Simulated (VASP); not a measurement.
Computed with optB88-vdW, VASP's PBE PAW potentials (set 64) (plane waves; VASP).

The input files of a VASP run:

**KPOINTS**
```
Automatic mesh
0
Gamma
6 6 6
0 0 0
```

File POSCAR:
```
Mg2Si
1
    0.0000000000     3.1704566907     3.1704566907
    3.1704566907     0.0000000000     3.1704566907
    3.1704566907     3.1704566907     0.0000000000
Mg Si
2 1
Direct
  0.2500000000   0.2500000000   0.2500000000
  0.7500000000   0.7500000000   0.7500000000
  0.0000000000   0.0000000000   0.0000000000
```

INCAR:
```
# general
SYSTEM    =  Mg2Si
PREC      =  Accurate
ENCUT     =  520   # plane-wave cut-off (eV)
LREAL     =  .FALSE.
LASPH     =  .TRUE.

# electronic loop
EDIFF     =  1E-7   # SCF stop (eV)
NELM      =  100   # most electronic steps
ALGO      =  Normal   # blocked Davidson

# smearing
ISMEAR    =  0
SIGMA     =  0.05

# functional
GGA       =  BO
LUSE_VDW  =  .TRUE.
AGGAC     =  0.0
PARAM1    =  0.1833333333
PARAM2    =  0.22

# ions
ISIF      =  2   # forces and stress, cell fixed

# output
LWAVE     =  .FALSE.
LCHARG    =  .FALSE.
```

POTCAR, in this order: Mg Si (PBE.64 set). Program: vasp_std.

Output

OSZICAR:
```
       N       E                     dE             d eps       ncg     rms          rms(c)
DAV:   1     0.103266739343E+02    0.10327E+02   -0.29249E+03   256   0.739E+02
DAV:   2    -0.491365768770E+01   -0.15240E+02   -0.14845E+02   352   0.680E+01
DAV:   3    -0.526456076605E+01   -0.35090E+00   -0.35090E+00   344   0.114E+01
DAV:   4    -0.526626020373E+01   -0.16994E-02   -0.16994E-02   368   0.951E-01
DAV:   5    -0.526626320730E+01   -0.30036E-05   -0.30036E-05   376   0.369E-02    0.335E+00
DAV:   6    -0.471140628153E+01    0.55486E+00   -0.15409E+00   288   0.530E+00    0.177E+00
DAV:   7    -0.465742305271E+01    0.53983E-01   -0.45874E-01   328   0.317E+00    0.927E-01
DAV:   8    -0.466437648966E+01   -0.69534E-02   -0.15118E-02   296   0.118E+00    0.179E-01
DAV:   9    -0.466439701804E+01   -0.20528E-04   -0.80763E-05   392   0.712E-02    0.117E-01
DAV:  10    -0.466448178783E+01   -0.84770E-04   -0.15785E-04   280   0.101E-01    0.169E-02
DAV:  11    -0.466447900071E+01    0.27871E-05   -0.10259E-05   360   0.151E-02    0.640E-03
DAV:  12    -0.466447922546E+01   -0.22475E-06   -0.23910E-06   272   0.106E-02    0.279E-03
DAV:  13    -0.466447916059E+01    0.64870E-07   -0.12808E-07   288   0.265E-03
   1 F= -.46644792E+01 E0= -.46644791E+01  d E =-.246255E-07
```

**OUTCAR**
```
------------------------ aborting loop because EDIFF is reached ----------------------------------------
  FORCE on cell =-STRESS in cart. coord.  units (eV):
  Direction    XX          YY          ZZ          XY          YZ          ZX
  --------------------------------------------------------------------------------------
  Total       -0.0136627     -0.0136627     -0.0136627     -0.0000000      0.0000000     -0.0000000
  in kB       -0.3434417     -0.3434417     -0.3434417     -0.0000000      0.0000000     -0.0000000
  external PRESSURE =      -0.3434417 kB  Pullay stress =       0.0000000 kB
  volume of cell :       63.74
      direct lattice vectors                 reciprocal lattice vectors
     0.000000000  3.170456691  3.170456691    -0.157705986  0.157705986  0.157705986
     3.170456691  0.000000000  3.170456691     0.157705986 -0.157705986  0.157705986
     3.170456691  3.170456691  0.000000000     0.157705986  0.157705986 -0.157705986
  FREE ENERGIE OF THE ION-ELECTRON SYSTEM (eV)
  ---------------------------------------------------
  free  energy   TOTEN  =        -4.6644791606 eV

  energy  without entropy=       -4.6644791360  energy(sigma->0) =       -4.66447915
```
(Selected blocks of OUTCAR.)

The compound is Mg2Si in the antifluorite structure. It was relaxed first.
